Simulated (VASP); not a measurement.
# LiPt (P1) in VASP: single point with r2SCAN

Aim: the single point of LiPt with r2SCAN.

Program: VASP 6.6.1. These are calculated values, not measurements. Logs are shortened: lines on timing, memory, paths and dates and some standing lists are left out, and cuts for length are marked.

### Step 1. The cell of the first run

The typed cell holds 2 atoms: a = 2.904 Å, b = 3.223 Å, c = 3.138 Å, α = 92.60°, β = 88.44°, γ = 91.59°.

### Step 2. Single point, r2SCAN

POSCAR reads:

```
LiPt
1.0
    2.9032730000     -0.0418570000      0.0404730000
   -0.0418570000      3.2216230000     -0.0719790000
    0.0404730000     -0.0719790000      3.1373800000
Li Pt
1 1
Direct
    0.9613430000      0.9639830000      0.0299180000
    0.4138310000      0.4089010000      0.5236730000
```

INCAR.step1 reads:

```
SYSTEM = LiPt
PREC = Accurate ; ENCUT = 830
ISMEAR = -1 ; SIGMA = 0.0206
LREAL = .False. ; LASPH = .True.
NELM = 120 ; NBANDS = 14
GGA = PE ; ALGO = Normal
EDIFF = 1E-5 ; LWAVE = .True.
LCHARG = .False. ; GGA_COMPAT = .False.
```

INCAR.step2 reads:

```
SYSTEM = LiPt
PREC = Accurate ; ENCUT = 830
EDIFF = 1E-6 ; ISMEAR = -1
SIGMA = 0.0206 ; LREAL = .False.
LASPH = .True. ; NELM = 120
ALGO = Normal ; ISIF = 2
LWAVE = .False. ; LCHARG = .False.
METAGGA = R2SCAN ; LMIXTAU = .True.
NBANDS = 14 ; ISTART = 1
GGA_COMPAT = .False.
```

KPOINTS reads:

```
Automatic mesh
0
Gamma
  6 6 6
  0 0 0.5
```

Potentials or basis: VASP PAW PBE potentials, release 64 (Li_sv, Pt).

Run with:

```
> cat potpaw_PBE.64/Li_sv/POTCAR potpaw_PBE.64/Pt/POTCAR > POTCAR
> cp INCAR.step1 INCAR
> mpirun -np 1 vasp_std > vasp.out
> cp INCAR.step2 INCAR
> mpirun -np 1 vasp_std > vasp.out
```

OUTCAR:

```text
SYSTEM = LiPt
   PREC = Accurate
   ENCUT = 830
   EDIFF = 1E-6
   ISMEAR = -1
   LREAL = .False.
   LASPH = .True.
   NELM = 120
   ISIF = 2
   METAGGA = R2SCAN
   ISTART = 1

 ion  position               nearest neighbor table
   1  0.961  0.964  0.030-   2 2.45   2 2.51   2 2.60   2 2.69   2 2.75   2 2.80   2 2.82   2 2.84

   2  0.414  0.409  0.524-   1 2.45   1 2.51   1 2.60   1 2.69   1 2.75   1 2.80   1 2.82   1 2.84

  LATTYP: Found a triclinic cell.
 ALAT       =     4.2175068632
 B/A-ratio  =     0.6885244937
 C/A-ratio  =     1.0421095982
 COS(alpha) =     0.0009235314
 COS(beta)  =     0.5072375989
 COS(gamma) =     0.6683158345

  Lattice vectors:

 A1 = (   2.8628000000,   0.0301220000,  -3.0969070000)
 A2 = (   2.9032730000,  -0.0418570000,   0.0404730000)
 A3 = (   0.0013840000,  -3.1496440000,  -3.0654010000)

Analysis of symmetry for initial positions (statically):
=====================================================================
 Subroutine PRICEL returns:
 Original cell was already a primitive cell.

 Routine SETGRP: Setting up the symmetry group for a
 triclinic supercell.

 Subroutine GETGRP returns: Found  1 space group operations
 (whereof  1 operations were pure point group operations)
 out of a pool of  2 trial point group operations.

The static configuration has the point symmetry C_1 .

Analysis of symmetry for dynamics (positions and initial velocities):
=====================================================================
 Subroutine PRICEL returns:
 Original cell was already a primitive cell.

 Routine SETGRP: Setting up the symmetry group for a
 triclinic supercell.

 Subroutine GETGRP returns: Found  1 space group operations
 (whereof  1 operations were pure point group operations)
 out of a pool of  2 trial point group operations.

The dynamic configuration has the point symmetry C_1 .

 Subroutine INISYM returns: Found  1 space group operations
 (whereof  1 operations are pure point group operations),
 and found     1 'primitive' translations

----------------------------------------------------------------------------------------

                                     Primitive cell

  volume of cell :      29.3191

  direct lattice vectors                    reciprocal lattice vectors
     2.903273000 -0.041857000  0.040473000     0.344562552  0.004379670 -0.004344464
    -0.041857000  3.221623000 -0.071979000     0.004379670  0.310617412  0.007069807
     0.040473000 -0.071979000  3.137380000    -0.004344464  0.007069807  0.318955533

  length of vectors
     2.903856778  3.222698828  3.138466553     0.344617771  0.310728724  0.319063456

  position of ions in fractional coordinates (direct lattice)
     0.961343000  0.963983000  0.029918000
     0.413831000  0.408901000  0.523673000

  ion indices of the primitive-cell ions
   primitive index   ion index
                 1           1
                 2           2

----------------------------------------------------------------------------------------

 KPOINTS: Automatic mesh

Automatic generation of k-mesh.
 Grid dimensions read from file:
 generate k-points for:    6    6    6

 Generating k-lattice:

  Cartesian coordinates                     Fractional coordinates (reciprocal lattice)
     0.057427092  0.000729945 -0.000724077     0.166666667  0.000000000  0.000000000
     0.000729945  0.051769569  0.001178301     0.000000000  0.166666667 -0.000000000
    -0.000724077  0.001178301  0.053159256     0.000000000 -0.000000000  0.166666667

  Length of vectors
     0.057436295  0.051788121  0.053177243

  Shift w.r.t. Gamma in fractional coordinates (k-lattice)
     0.000000000  0.000000000  0.500000000

 Subroutine IBZKPT returns following result:
 ===========================================

 Found    108 irreducible k-points:

 Following reciprocal coordinates:
            Coordinates               Weight
  0.000000 -0.000000  0.083333      2.000000
  0.166667 -0.000000  0.083333      2.000000
  0.333333 -0.000000  0.083333      2.000000
  0.500000 -0.000000  0.083333      2.000000
 -0.333333 -0.000000  0.083333      2.000000
 -0.166667 -0.000000  0.083333      2.000000
[... 16 lines left out ...]
 -0.333333  0.500000  0.083333      2.000000
 -0.166667  0.500000  0.083333      2.000000
 [... further k-points ...]
   k-points           NKPTS =    108   k-points in BZ     NKDIM =    108   number of bands    NBANDS=     14
   number of dos      NEDOS =    301   number of ions     NIONS =      2
   total plane-waves  NPLWV =  25200
   dimension x,y,z NGX =    28 NGY =   30 NGZ =   30
   dimension x,y,z NGXF=    56 NGYF=   60 NGZF=   60
   ions per type =               1   1
   NGX,Y,Z   is equivalent  to a cutoff of  16.03, 15.48, 15.89 a.u.
   NGXF,Y,Z  is equivalent  to a cutoff of  32.06, 30.95, 31.78 a.u.
 SYSTEM =  LiPt
   PREC   = accura    normal or accurate (medium, high low for compatibility)
   ISTART =      1    job   : 0-new  1-cont  2-samecut
   ICHARG =      0    charge: 1-file 2-atom 10-const
   ISPIN  =      1    spin polarized calculation?
   LNONCOLLINEAR =      F non collinear calculations
   LSORBIT =      F    spin-orbit coupling
   LASPH  =      T    aspherical Exc in radial PAW
   ENCUT  =  830.0 eV  61.00 Ry    7.81 a.u.   6.82  7.57  7.37*2*pi/ulx,y,z
   NELM   =    120;   NELMIN=  2; NELMDL=  0     # of ELM steps
   EDIFF  = 0.1E-05   stopping-criterion for ELM
   LREAL  =      F    real-space projection
   EDIFFG = 0.1E-04   stopping-criterion for IOM
   NSW    =      0    number of steps for IOM
   IBRION =     -1    ionic relax: 0-MD 1-quasi-New 2-CG
   NFREE  =      0    steps in history (QN), initial steepest desc. (CG)
   ISIF   =      2    stress and relaxation
   ISYM   =      2    0-nonsym 1-usesym 2-fastsym
   POTIM  = 0.5000    time-step for ionic-motion
   TEBEG  =    0.0;   TEEND  =   0.0 temperature during run
   PSTRESS=    0.0 pullay stress
   NELECT =      13.0000    total number of electrons
   NUPDOWN=      -1.0000    fix difference up-down
   EMIN   =  10.00;   EMAX   =-10.00  energy-range for DOS
   EFERMI =   0.00;   METHOD = LEGACY
   ISMEAR =    -1;   SIGMA  =   0.02  broadening in eV -4-tet -1-fermi 0-gaus
   EFERMI_NEDOS =   21; number of points for ismear=-14 and -15
   IALGO  =     38    algorithm
   IMIX   =      4    mixing-type and parameters
     AMIX     =   0.40;   BMIX     =  1.00
     AMIX_MAG =   1.60;   BMIX_MAG =  1.00
  volume/ion in A,a.u.               =      14.66        98.93
  Fermi-wavevector in a.u.,A,eV,Ry     =   1.248357  2.359053 21.203265  1.558396
  Thomas-Fermi vector in A             =   2.382448
   LORBIT       =      0    0 simple, 1 ext, 2 COOP (PROOUT), +10 PAW based schemes
   METAGGA = R2SCAN    functional components
   LHFCALC =     F    Hartree Fock is set to
   AEXX    =    0.0000 exact exchange contribution
   IVDW    =     0    specifies the selected vdW correction
   LEPSILON=     F    determine dielectric tensor
   LRPA    =     F    only Hartree local field effects (RPA)
 non-spin polarized calculation
  energy-cutoff  :      830.00
  volume of cell :       29.32
 maximum number of plane-waves:      1608
   NGX = 13   NGY = 15   NGZ = 15

 number of electron      13.0000000 magnetization

 Free energy of the ion-electron system (eV)
  ---------------------------------------------------
  ext. energy  EPLUGINS =         0.00000000
  ---------------------------------------------------
  free energy    TOTEN  =       -54.67295683 eV

  energy without entropy =      -54.67188650  energy(sigma->0) =      -54.67242167

 E-fermi :   5.0685     XC(G=0): -11.6495

 val. band max:        5.0570137835   @ k =   0.3333   0.5000   0.4167
 cond. band min:       5.0720190449   @ k =  -0.3333   0.5000   0.4167
 fundamental gap:      0.0150052614
 Fermi energy:         5.0685001942

 k-point     1 :       0.0000   -0.0000    0.0833
  band No.  band energies     occupation
      1     -40.9111      2.00000
      2      -1.2652      2.00000
      3       1.4917      2.00000
      4       1.7607      2.00000
      5       4.1199      2.00000
      6       4.6189      2.00000
      7       4.7001      2.00000
      8      12.8342      0.00000
      9      13.3219      0.00000
     10      16.3078      0.00000
     11      20.2364      0.00000
     12      21.7220      0.00000
     13      24.0576      0.00000
     14      26.3353      0.00000

 k-point     2 :       0.1667   -0.0000    0.0833
  band No.  band energies     occupation
      1     -40.9079      2.00000
      2      -0.7214      2.00000
      3       1.8886      2.00000
      4       1.9223      2.00000
      5       4.0578      2.00000
      6       4.1776      2.00000
      7       4.2205      2.00000
      8      13.4293      0.00000
      9      13.9281      0.00000
     10      14.6757      0.00000
     11      19.8789      0.00000
     12      22.0811      0.00000
     13      25.6829      0.00000
     14      26.6345      0.00000

 k-point     3 :       0.3333   -0.0000    0.0833
  band No.  band energies     occupation
      1     -40.9015      2.00000
      2       0.2739      2.00000
      3       2.1635      2.00000
      4       3.1033      2.00000
      5       3.2891      2.00000
      6       3.6842      2.00000
      7       4.2989      2.00000
      8      10.2250      0.00000
      9      16.1927      0.00000
     10      16.4261      0.00000
     11      18.6871      0.00000
     12      21.3662      0.00000
     13      22.8558      0.00000
     14      24.3105      0.00000
[... 324 lines left out ...]
 k-point    23 :      -0.3333    0.5000    0.0833
  band No.  band energies     occupation
      1     -40.8980      2.00000
      2       1.7578      2.00000
      3       1.8643      2.00000
      4       3.3493      2.00000
      5       3.4267      2.00000
      6       4.0548      2.00000
      7       6.1167      0.00000
      8       6.7719      0.00000
      9      12.8150      0.00000
     10      16.5328      0.00000
     11      18.8353      0.00000
     12      20.6671      0.00000
     13      22.0395      0.00000
     14      24.8086      0.00000

 k-point    24 :      -0.1667    0.5000    0.0833
  band No.  band energies     occupation
      1     -40.9034      2.00000
      2       0.7248      2.00000
      3       2.1945      2.00000
      4       2.8274      2.00000
      5       3.2229      2.00000
      6       4.3083      2.00000
      7       5.8610      0.00000
      8       5.9264      0.00000
      9      16.6210      0.00000
     10      17.6285      0.00000
     11      18.8106      0.00000
     12      19.7893      0.00000
     13      22.4385      0.00000
     14      25.5082      0.00000

 [... further k-points ...]

------------------------ aborting loop because EDIFF is reached ----------------------------------------

  FORCE on cell =-STRESS in cart. coord.  units (eV):
  Direction    XX          YY          ZZ          XY          YZ          ZX
  --------------------------------------------------------------------------------------
  -------------------------------------------------------------------------------------
  Total       -1.7105250     -2.4130910     -2.0028951      0.4300599      0.4605531     -0.1260773
  in kB      -93.4735907   -131.8661060   -109.4504874     23.5011125     25.1674510     -6.8896362
  external PRESSURE =    -111.5967280 kB  Pullay stress =       0.0000000 kB

 VOLUME and BASIS-vectors are now :
 -----------------------------------------------------------------------------
  energy-cutoff  :      830.00
  volume of cell :       29.32
      direct lattice vectors                 reciprocal lattice vectors
     2.903273000 -0.041857000  0.040473000     0.344562552  0.004379670 -0.004344464
    -0.041857000  3.221623000 -0.071979000     0.004379670  0.310617412  0.007069807
     0.040473000 -0.071979000  3.137380000    -0.004344464  0.007069807  0.318955533

 POSITION                                       TOTAL-FORCE (eV/Angst)
 -----------------------------------------------------------------------------------
      2.75190      3.06320      0.06339        -0.437972     -0.615475     -0.114200
      1.20554      1.26231      1.63028         0.437972      0.615475      0.114200
 -----------------------------------------------------------------------------------
    total drift:                                0.011398     -0.035267      0.019904

  FREE ENERGIE OF THE ION-ELECTRON SYSTEM (eV)
  ---------------------------------------------------
  free  energy   TOTEN  =       -54.6729568346 eV

  energy  without entropy=      -54.6718865036  energy(sigma->0) =      -54.67242167
```

Wall time 9 min (1 thread of AMD EPYC 7R43 (Zen 3), shared host); peak memory 0.21 GiB.

Results:

```yaml
Free_energy: -54.6730 eV
Pressure: -11.2 GPa
Largest_force: 0.764 eV/Å
Band_gap_on_the_k_mesh: zero (an odd number of electrons rules out a gap without spin polarisation)
```

Forces in eV/Å, atoms in the order of the input:
```
Li  -0.438 -0.615 -0.114
Pt   0.438  0.615  0.114
```

Stress tensor (GPa, compression positive):
```
 -9.35   2.35  -0.69
  2.35 -13.19   2.52
 -0.69   2.52 -10.95
```

Levels at points of the mesh, in eV from the Fermi level:
```tsv
k point	band 5	band 6	band 7	band 8	band 9	band 10
(0.00, 0.00, 0.08)	-0.95	-0.45	-0.37	7.77	8.25	11.24
```

Caveat: the k points lie up to 0.36 Å⁻¹ apart, too coarse for converged energies and pressures of a metal; the PAW data sets were made with another functional, which shifts forces and pressure a little; spin-orbit coupling is left out, which moves the levels of the heavy elements.
